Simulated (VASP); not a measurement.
ZnC4H10: single point with PBE+D3(BJ)

The system is ZnC4H10, in a box.

```
Zn C H
1.0
    16.63766    0.00000    0.00000
     0.00000   17.13766    0.00000
     0.00000    0.00000   17.63766
Zn C H
1 4 10
Direct
  0.52480 0.48570 0.48690
  0.46000 0.39270 0.50330
  0.37060 0.40160 0.48340
  0.58860 0.57950 0.47090
  0.58950 0.63670 0.53810
  0.46670 0.37540 0.56320
  0.48680 0.34470 0.47020
  0.34160 0.44800 0.51650
  0.33660 0.34760 0.49430
  0.36170 0.41620 0.42330
  0.56570 0.60890 0.41970
  0.65040 0.56140 0.45690
  0.52880 0.65710 0.55270
  0.62570 0.68900 0.52580
  0.61480 0.61000 0.58940
```

* Program: VASP 6.6.1
* Task: single point
* Functional: PBE
* Dispersion: D3(BJ)
* Potentials or basis: VASP PAW PBE potentials, release 64 (Zn, C, H)
* Cutoff: 400 eV
* k mesh: 1 × 1 × 1
* Occupations: gaussian, width 0.005 eV
* Spin: no spin polarisation
* Further INCAR settings: ALGO = Fast; EDIFF = 1e-06; NBANDS = 32; ISYM = 0

```yaml
Largest_force: 0.105 eV/Å
Gap_between_the_frontier_levels: 4.55 eV
Dispersion_energy_per_atom: -0.018 eV
```

Forces in eV/Å, atoms in the order of the input:
```
Zn   0.007  0.014 -0.011
C   -0.018 -0.026  0.015
C    0.033 -0.031 -0.018
C   -0.004  0.039  0.068
C   -0.015 -0.023 -0.102
H    0.003 -0.004  0.034
H    0.010 -0.022 -0.023
H   -0.033  0.066  0.056
H   -0.025 -0.051  0.009
H   -0.006  0.013 -0.059
H   -0.024  0.024 -0.044
H    0.054 -0.019 -0.012
H   -0.052  0.013  0.015
H    0.037  0.046 -0.008
H    0.033 -0.041  0.082
```

Levels at points of the mesh, in eV from the valence-band top:
```csv
k point,band 15,band 16,band 17,band 18,band 19,band 20,band 21,band 22,band 23,band 24
"(0.00, 0.00, 0.00)",-3.10,-2.47,-2.46,-1.57,0.00,4.55,4.64,4.75,5.35,5.45
```

Run time: 2.2 min on 4 MPI ranks on Intel(R) Xeon(R) Platinum 8488C (Sapphire Rapids), on a shared host, peak memory 0.93 GiB a rank.

 A hybrid or GW would open this gap; PBE tends to underestimate it.
